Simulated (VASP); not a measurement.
Here is the system:

```xyz
2
Lattice="2.9900 0.0000 0.0000 0.0000 2.9900 0.0000 0.0000 0.0000 2.9900" Properties=species:S:1:pos:R:3 pbc="T T T"
Al     1.6150     1.5450     1.4950
Ru     0.0000     0.0000     0.0000
```

Method: PBE GGA, VASP's PBE PAW potentials (set 64) (plane waves; VASP). Numerical set-up: 400 eV cut-off, 9×9×9 Γ-centred mesh, first-order Methfessel-Paxton smearing of 0.10 eV, potentials Al Ru_pv.

Q: The ions are relaxed. Predict the relaxed structure.

A: 
```xyz
2
Lattice="2.9900 0.0000 0.0000 0.0000 2.9900 0.0000 0.0000 0.0000 2.9900" Properties=species:S:1:pos:R:3 pbc="T T T"
Al     1.5549     1.5197     1.4950
Ru     0.0601     0.0253     0.0000
```
Space group Pm-3m (221), at a tolerance of 0.03 Å.

Q: How much energy does the relaxation gain?

A: The energy (σ→0) changes by -33.5 meV/atom, in 5 ionic steps.

The compound is RuAl in the CsCl type structure. In the starting cell atoms are displaced from their ideal sites. This run relaxes the ions in a fixed cell. Symmetry was kept, so distortions that lower it aren't found. The electron count is odd and the run is not spin-polarised, which forces a metal.
